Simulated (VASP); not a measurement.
All values below come from PBEsol GGA, VASP's PBE PAW potentials (set 64) (plane waves; VASP).

Input for VASP

File POSCAR:
```
CdS
1
    1.7881180535    -3.0970940101     0.0000000000
    1.7881180535     3.0970940101     0.0000000000
    0.0000000000     0.0000000000     6.7479468661
Cd S
2 2
Direct
  0.6666670000   0.3333330000   0.5201272244
  0.3333330000   0.6666670000   0.0201272244
  0.6666670000   0.3333330000   0.8568727756
  0.3333330000   0.6666670000   0.3568727756
```

File KPOINTS:
```
Automatic mesh
0
Gamma
7 7 4
0 0 0
```

**INCAR**
```
SYSTEM = CdS
PREC = Accurate; ENCUT = 500; LREAL = .FALSE.
LASPH = .TRUE.
EDIFF = 1E-6; NELM = 100; ALGO = Normal
LMAXMIX = 4
ISMEAR = 0; SIGMA = 0.05
GGA = PS
IBRION = 2; NSW = 40; ISIF = 3
EDIFFG = -0.02; PSTRESS = 450
LWAVE = .FALSE.; LCHARG = .FALSE.
```

POTCAR, in this order: Cd S (PBE.64 set). Program: vasp_std.

Output

OUTCAR:
```
 ion  position               nearest neighbor table
   1  0.667  0.333  0.520-   3 2.27   4 2.34   4 2.34   4 2.34
   2  0.333  0.667  0.020-   4 2.27   3 2.34   3 2.34   3 2.34
   3  0.667  0.333  0.857-   1 2.27   2 2.34   2 2.34   2 2.34
   4  0.333  0.667  0.357-   2 2.27   1 2.34   1 2.34   1 2.34
  LATTYP: Found a hexagonal cell.
 ALAT       =     3.5762211174
 C/A-ratio  =     1.8868930764
 Subroutine PRICEL returns:
 Original cell was already a primitive cell.
 Subroutine GETGRP returns: Found 12 space group operations
The static configuration has the point symmetry C_3v.
 The point group associated with its full space group is C_6v.
The dynamic configuration has the point symmetry C_3v.
 Subroutine INISYM returns: Found 12 space group operations
 Subroutine IBZKPT returns following result:
 Found     24 irreducible k-points:

 Following reciprocal coordinates:
            Coordinates               Weight
  0.000000  0.000000  0.000000      1.000000
  0.142857  0.000000  0.000000      6.000000
  0.285714  0.000000  0.000000      6.000000
  0.428571 -0.000000  0.000000      6.000000
  0.142857  0.142857  0.000000      6.000000
...
```

File OSZICAR:
```
...
DAV:   3    -0.104924044221E+02    0.56259E-04   -0.16321E-04  1206   0.137E-01    0.785E-02
DAV:   4    -0.104923989071E+02    0.55151E-05   -0.22557E-05  1092   0.486E-02    0.123E-02
DAV:   5    -0.104923974972E+02    0.14099E-05   -0.11641E-05  1116   0.543E-02    0.777E-03
DAV:   6    -0.104923979776E+02   -0.48045E-06   -0.14327E-06   534   0.995E-03
   5 F= 0.90298909E+01 E0= 0.90298909E+01  d E =-.258790E+00
       N       E                     dE             d eps       ncg     rms          rms(c)
DAV:   1    -0.105007248713E+02   -0.83274E-02   -0.37612E+00  1062   0.145E+01    0.151E+00
DAV:   2    -0.104592069084E+02    0.41518E-01   -0.93819E-02  1272   0.315E+00    0.683E-01
DAV:   3    -0.104482220340E+02    0.10985E-01   -0.22869E-02  1158   0.117E+00    0.375E-01
DAV:   4    -0.104465160794E+02    0.17060E-02   -0.33886E-03  1266   0.530E-01    0.148E-01
DAV:   5    -0.104463227816E+02    0.19330E-03   -0.51067E-04  1218   0.263E-01    0.724E-02
DAV:   6    -0.104463204522E+02    0.23294E-05   -0.95737E-05  1194   0.113E-01    0.240E-02
DAV:   7    -0.104463205676E+02   -0.11542E-06   -0.67164E-06  1218   0.261E-02
   6 F= 0.90050903E+01 E0= 0.90050903E+01  d E =-.248007E-01
       N       E                     dE             d eps       ncg     rms          rms(c)
DAV:   1    -0.107637635900E+02   -0.31744E+00   -0.33848E+01  1068   0.432E+01    0.447E+00
DAV:   2    -0.103836879221E+02    0.38008E+00   -0.87163E-01  1284   0.907E+00    0.205E+00
DAV:   3    -0.102868307409E+02    0.96857E-01   -0.21068E-01  1158   0.359E+00    0.110E+00
DAV:   4    -0.102732124891E+02    0.13618E-01   -0.28379E-02  1272   0.155E+00    0.480E-01
DAV:   5    -0.102712519641E+02    0.19605E-02   -0.46308E-03  1200   0.771E-01    0.228E-01
DAV:   6    -0.102712096754E+02    0.42289E-04   -0.90470E-04  1218   0.344E-01    0.711E-02
DAV:   7    -0.102712080789E+02    0.15966E-05   -0.65233E-05  1194   0.788E-02    0.335E-02
DAV:   8    -0.102712077771E+02    0.30179E-06   -0.71731E-06  1212   0.206E-02
   7 F= 0.89470121E+01 E0= 0.89470121E+01  d E =-.828788E-01
       N       E                     dE             d eps       ncg     rms          rms(c)
DAV:   1    -0.116851359179E+02   -0.14139E+01   -0.13615E+02  1062   0.860E+01    0.882E+00
DAV:   2    -0.101325184565E+02    0.15526E+01   -0.37921E+00  1296   0.174E+01    0.412E+00
DAV:   3    -0.976572185010E+01    0.36680E+00   -0.81118E-01  1182   0.715E+00    0.212E+00
DAV:   4    -0.972038619469E+01    0.45336E-01   -0.98651E-02  1242   0.292E+00    0.105E+00
DAV:   5    -0.971186929623E+01    0.85169E-02   -0.16502E-02  1236   0.136E+00    0.474E-01
DAV:   6    -0.971170328251E+01    0.16601E-03   -0.33991E-03  1230   0.640E-01    0.133E-01
DAV:   7    -0.971170045278E+01    0.28297E-05   -0.16581E-04  1254   0.116E-01    0.707E-02
DAV:   8    -0.971169914230E+01    0.13105E-05   -0.13251E-05  1242   0.324E-02    0.134E-02
DAV:   9    -0.971169844194E+01    0.70036E-06   -0.27947E-06  1060   0.177E-02
   8 F= 0.89525012E+01 E0= 0.89528058E+01  d E =-.773897E-01
       N       E                     dE             d eps       ncg     rms          rms(c)
DAV:   1    -0.108460732909E+02   -0.11344E+01   -0.51886E+01  1068   0.562E+01    0.642E+00
DAV:   2    -0.102632685813E+02    0.58280E+00   -0.14143E+00  1286   0.142E+01    0.246E+00
DAV:   3    -0.101301063237E+02    0.13316E+00   -0.25031E-01  1176   0.396E+00    0.147E+00
DAV:   4    -0.101004591464E+02    0.29647E-01   -0.42849E-02  1254   0.186E+00    0.494E-01
DAV:   5    -0.100986279312E+02    0.18312E-02   -0.59177E-03  1224   0.883E-01    0.203E-01
DAV:   6    -0.100986455376E+02   -0.17606E-04   -0.12407E-03  1188   0.425E-01    0.712E-02
DAV:   7    -0.100986401628E+02    0.53748E-05   -0.21971E-05  1260   0.409E-02    0.368E-02
DAV:   8    -0.100986395679E+02    0.59490E-06   -0.13230E-05  1224   0.291E-02    0.589E-03
DAV:   9    -0.100986394375E+02    0.13046E-06   -0.10963E-06   708   0.805E-03
   9 F= 0.89215401E+01 E0= 0.89216539E+01  d E =-.108351E+00
       N       E                     dE             d eps       ncg     rms          rms(c)
DAV:   1    -0.100736546025E+02    0.24985E-01   -0.12259E+00  1068   0.778E+00    0.552E-01
DAV:   2    -0.100700580684E+02    0.35965E-02   -0.19142E-02  1326   0.134E+00    0.244E-01
DAV:   3    -0.100691509539E+02    0.90711E-03   -0.18206E-03  1182   0.389E-01    0.139E-01
DAV:   4    -0.100689807504E+02    0.17020E-03   -0.24248E-04  1248   0.152E-01    0.541E-02
DAV:   5    -0.100689688332E+02    0.11917E-04   -0.39030E-05  1212   0.692E-02    0.184E-02
DAV:   6    -0.100689696842E+02   -0.85102E-06   -0.55749E-06  1146   0.237E-02
  10 F= 0.89108817E+01 E0= 0.89110551E+01  d E =-.106585E-01
       N       E                     dE             d eps       ncg     rms          rms(c)
DAV:   1    -0.100152768108E+02    0.53692E-01   -0.51200E+00  1056   0.159E+01    0.115E+00
DAV:   2    -0.100001713364E+02    0.15105E-01   -0.81221E-02  1324   0.271E+00    0.499E-01
DAV:   3    -0.999643663367E+01    0.37347E-02   -0.75585E-03  1164   0.794E-01    0.288E-01
DAV:   4    -0.999570820657E+01    0.72843E-03   -0.98304E-04  1260   0.304E-01    0.114E-01
DAV:   5    -0.999564863779E+01    0.59569E-04   -0.16721E-04  1218   0.141E-01    0.381E-02
DAV:   6    -0.999565096345E+01   -0.23257E-05   -0.23837E-05  1176   0.486E-02    0.180E-02
DAV:   7    -0.999565109639E+01   -0.13295E-06   -0.80758E-07   660   0.108E-02
  11 F= 0.89011793E+01 E0= 0.89013479E+01  d E =-.203609E-01
       N       E                     dE             d eps       ncg     rms          rms(c)
DAV:   1    -0.999124477416E+01    0.44062E-02   -0.14858E-02  1062   0.861E-01    0.620E-02
DAV:   2    -0.999119938821E+01    0.45386E-04   -0.23551E-04  1318   0.152E-01    0.264E-02
DAV:   3    -0.999118845461E+01    0.10934E-04   -0.21989E-05  1182   0.429E-02    0.154E-02
DAV:   4    -0.999118686579E+01    0.15888E-05   -0.29528E-06   998   0.170E-02    0.575E-03
DAV:   5    -0.999118688471E+01   -0.18912E-07   -0.62179E-07   582   0.880E-03
  12 F= 0.89011494E+01 E0= 0.89013143E+01  d E =-.203907E-01
       N       E                     dE             d eps       ncg     rms          rms(c)
DAV:   1    -0.997064141661E+01    0.20545E-01   -0.90552E-03  1188   0.120E+00    0.153E-01
DAV:   2    -0.997026686618E+01    0.37455E-03   -0.10382E-03  1182   0.510E-01    0.783E-02
DAV:   3    -0.997023429360E+01    0.32573E-04   -0.90486E-05  1290   0.997E-02    0.617E-02
DAV:   4    -0.997023057108E+01    0.37225E-05   -0.13742E-05  1092   0.356E-02    0.920E-03
DAV:   5    -0.997022984570E+01    0.72538E-06   -0.66603E-06  1074   0.408E-02
  13 F= 0.89009411E+01 E0= 0.89011103E+01  d E =-.208305E-03
       N       E                     dE             d eps       ncg     rms          rms(c)
DAV:   1    -0.996146466379E+01    0.87659E-02   -0.16069E-03  1194   0.508E-01    0.631E-02
DAV:   2    -0.996139886536E+01    0.65798E-04   -0.17685E-04  1194   0.210E-01    0.326E-02
DAV:   3    -0.996139343921E+01    0.54262E-05   -0.15768E-05  1242   0.414E-02    0.259E-02
DAV:   4    -0.996139368144E+01   -0.24223E-06   -0.23577E-06   862   0.147E-02
  14 F= 0.89008966E+01 E0= 0.89010675E+01  d E =-.252878E-03
       N       E                     dE             d eps       ncg     rms          rms(c)
DAV:   1    -0.994394002595E+01    0.17453E-01   -0.62067E-03  1194   0.994E-01    0.127E-01
DAV:   2    -0.994367684492E+01    0.26318E-03   -0.72495E-04  1182   0.426E-01    0.659E-02
DAV:   3    -0.994365443186E+01    0.22413E-04   -0.63179E-05  1290   0.829E-02    0.523E-02
DAV:   4    -0.994365230047E+01    0.21314E-05   -0.97003E-06  1092   0.300E-02    0.802E-03
DAV:   5    -0.994365187307E+01    0.42739E-06   -0.48066E-06   966   0.348E-02
  15 F= 0.89008849E+01 E0= 0.89010596E+01  d E =-.264551E-03
```

**OUTCAR**
```
------------------------ aborting loop because EDIFF is reached ----------------------------------------
  FORCE on cell =-STRESS in cart. coord.  units (eV):
  Direction    XX          YY          ZZ          XY          YZ          ZX
  --------------------------------------------------------------------------------------
  Total       18.8934879     18.8922435     18.9084970      0.0000000      0.0000000      0.0000000
  in kB      451.1689340    451.1392174    451.5273441      0.0000000      0.0000000      0.0000000
  external PRESSURE =       1.2784985 kB  Pullay stress =     450.0000000 kB
  volume of cell :       67.09
      direct lattice vectors                 reciprocal lattice vectors
     1.657487619 -2.870758222 -0.000000000     0.301661378 -0.174170014  0.000000000
     1.657487619  2.870758222  0.000000000     0.301661378  0.174170014 -0.000000000
     0.000000000  0.000000000  7.050284275     0.000000000 -0.000000000  0.141838252
  FREE ENERGIE OF THE ION-ELECTRON SYSTEM (eV)
  ---------------------------------------------------
  free  energy   TOTEN  =        -9.9436518731 eV

  energy  without entropy=       -9.9433025074  energy(sigma->0) =       -9.94347719
  enthalpy is  TOTEN    =         8.9008848908 eV   P V=       18.8445367638

 reached required accuracy - stopping structural energy minimisation
```
(Selected blocks of OUTCAR.)

### CONTCAR
```
CdS
   1.00000000000000
     1.6574876192234571   -2.8707582223341861   -0.0000000000000000
     1.6574876192234571    2.8707582223341861    0.0000000000000000
     0.0000000000000000    0.0000000000000000    7.0502842752961534
  Cd              S
     2     2
Direct
     0.6666669999999968    0.3333330000000032    0.5319753625804314
     0.3333330000000032    0.6666669999999968    0.0319753625804314
     0.6666669999999968    0.3333330000000032    0.8450246374195709
     0.3333330000000032    0.6666669999999968    0.3450246374195710
```

File OUTCAR:
```
 val. band max:        6.0182647363   @ k =   0.0000   0.0000   0.0000

 cond. band min:       6.6497216565   @ k =   0.1429   0.0000   0.0000


 Fermi energy:         6.0227513661

 k-point     1 :       0.0000    0.0000    0.0000
  band No.  band energies     occupation
      1      -9.9173      2.00000
      2      -9.0246      2.00000
      3      -4.7877      2.00000
      4      -4.0981      2.00000
      5      -4.0980      2.00000
      6      -3.9638      2.00000
      7      -3.9638      2.00000
      8      -3.7399      2.00000
      9      -3.5399      2.00000
     10      -3.5398      2.00000
     11      -3.4315      2.00000
     12      -3.4313      2.00000
     13      -2.9892      2.00000
     14       3.0662      2.00000
     15       4.9824      2.00000
     16       4.9824      2.00000
     17       5.9777      1.79779
     18       6.0183      1.10124
     19       6.0183      1.10098
     20      10.8553      0.00000
     21      11.2469      0.00000
     22      12.5151      0.00000

 k-point     2 :       0.1429    0.0000    0.0000
  band No.  band energies     occupation
      1      -9.7081      2.00000
      2      -8.8996      2.00000
      3      -4.7331      2.00000
      4      -4.1207      2.00000
      5      -4.0577      2.00000
      6      -3.9977      2.00000
      7      -3.8721      2.00000
      8      -3.7631      2.00000
      9      -3.6130      2.00000
     10      -3.5138      2.00000
     11      -3.4152      2.00000
     12      -3.3061      2.00000
     13      -2.6527      2.00000
     14       3.1850      2.00000
     15       3.7048      2.00000
     16       4.6002      2.00000
     17       4.6063      2.00000
     18       5.8344      2.00000
     19       6.6497      0.00000
     20      11.2839      0.00000
     21      11.9143      0.00000
     22      12.2775      0.00000

 k-point     3 :       0.2857    0.0000    0.0000
  band No.  band energies     occupation
      1      -9.1914      2.00000
...
```

Energy and stress use the plane-wave basis of the starting cell.

The compound is CdS in the wurtzite structure. This run relaxes it under an external pressure of 45 GPa, where wurtzite is hypothetical: real CdS turns to rock salt at a far lower pressure. The printed band edges don't bound a gap: bands 18 and 19 touch at Γ and are both partly filled, so the gap is zero at this level. Symmetry was kept, so distortions that lower it aren't found. The k-mesh is coarse (spacing up to 0.31 per Å, 2π included), so the numbers may not be converged in it.
